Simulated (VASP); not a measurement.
Computed with optB88-vdW, VASP's PBE PAW potentials (set 64) (plane waves; VASP).

VASP ran on this input.

INCAR:
```
SYSTEM=HgSe
PREC=Accurate; ENCUT=520; LREAL=.False.
LASPH=.True.
EDIFF=1E-7; NELM=100; ALGO=Normal
LMAXMIX=6
ISMEAR=-5
GGA=BO; LUSE_VDW=.True.; AGGAC=0.0
PARAM1=0.1833333333; PARAM2=0.22
ISIF=2
LWAVE=.False.; LCHARG=.True.; LORBIT=11
NEDOS=601
```

File KPOINTS:
```
Regular mesh
0
gamma
11 11 11
0 0 0
```

File POSCAR:
```
HgSe
1
    0.0000000000     3.1279482353     3.1279482353
    3.1279482353     0.0000000000     3.1279482353
    3.1279482353     3.1279482353     0.0000000000
Hg Se
1 1
Direct
  0.0000000000   0.0000000000   0.0000000000
  0.2500000000   0.2500000000   0.2500000000
```

POTCAR, in this order: Hg Se (PBE.64 set). Program: vasp_std.

Unless said otherwise, spin-orbit coupling is left out, though it shifts the bands of the heavy elements here.

Q: What does the run give for the energy per atom (σ→0), band gap (on the k-mesh)?

A: 
```
Quantity                                                     Value
------------------------  ----------------------------------------
energy per atom (σ→0)                                0.182 eV/atom
band gap (on the k-mesh)  none (metal, semimetal or under 0.01 eV)
```

### OSZICAR
```
...
DAV:   7     0.362934231451E+00    0.73997E-02   -0.11997E-01  1556   0.283E+00    0.250E+00
DAV:   8     0.363740453086E+00    0.80622E-03   -0.12979E-02  1526   0.163E+00    0.185E-01
DAV:   9     0.363923245901E+00    0.18279E-03   -0.19327E-03  1736   0.672E-01    0.644E-02
DAV:  10     0.363923555786E+00    0.30988E-06   -0.17889E-04  1521   0.188E-01    0.310E-02
DAV:  11     0.363913208563E+00   -0.10347E-04   -0.33326E-05  1596   0.672E-02    0.819E-03
DAV:  12     0.363914605499E+00    0.13969E-05   -0.80264E-06  1663   0.382E-02    0.325E-03
DAV:  13     0.363914613812E+00    0.83126E-08   -0.62849E-07  1556   0.667E-03
   1 F= 0.36391461E+00 E0= 0.36391461E+00  d E =0.000000E+00
```

The compound is HgSe in the zinc blende structure. It was relaxed first, which changed the volume by +9 %.
